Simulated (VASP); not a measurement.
Input:

```
InP
1.0
    0.00000     3.09709     3.09709
    2.97797     0.00000     3.09709
    2.97797     3.09709     0.00000
In P
1 1
Direct
  0.00000   0.00000   0.00000
  0.25000   0.25000   0.25000
```

Computed with PBE GGA, VASP's PBE PAW potentials (set 64) (plane waves; VASP 6.6.1). Settings: 480 eV cut-off, 8×8×8 Γ-centred mesh, Gaussian smearing of 0.050 eV, potentials In_d P.

Unless said otherwise, spin-orbit coupling is left out, though it shifts the bands of the heavy elements here.

Q: Predict the energy per atom (σ→0), pressure, band gap (on the k-mesh) with the smallest direct gap where there is one.

A: 
```yaml
band gap (on the k-mesh): 0.09 eV
smallest direct gap (on the k-mesh): 0.09 eV
energy per atom (σ→0): -4173 meV/atom
pressure: -3.80 GPa
```

Total energies compare only between runs with the same potentials, cut-off and functional.

The compound is InP in the zinc blende structure. This cell was strained or had an atom moved on purpose.
